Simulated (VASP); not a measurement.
Here is the system:

```
CELL_PARAMETERS angstrom
      3.62772     0.00000     0.00000
     -1.20924     3.42025     0.00000
      0.00000     0.00000    23.63581
ATOMIC_POSITIONS crystal
  Na 0.50000 0.50000 0.37498
  Na 0.00000 0.00000 0.50000
  Na 0.50000 0.50000 0.62502
```

All values below come from PBE GGA, VASP's PBE PAW potentials (set 64) (plane waves; VASP). Settings: PREC = Normal, 400 eV cut-off, 8×8×1 Γ-centred mesh, first-order Methfessel-Paxton smearing of 0.10 eV, potentials Na_pv.

Task: What does the run give for the energy per atom (σ→0), band gap (on the k-mesh) with the smallest direct gap where there is one?

Result: 
```
Item                                                         Value
------------------------  ----------------------------------------
band gap (on the k-mesh)  none (metal, semimetal or under 0.01 eV)
energy per atom (σ→0)                               -1.198 eV/atom
```

Only differences to runs with the same potentials and settings are physical.

The cell is a thin slab with vacuum, built from Na (bcc): (110) face.
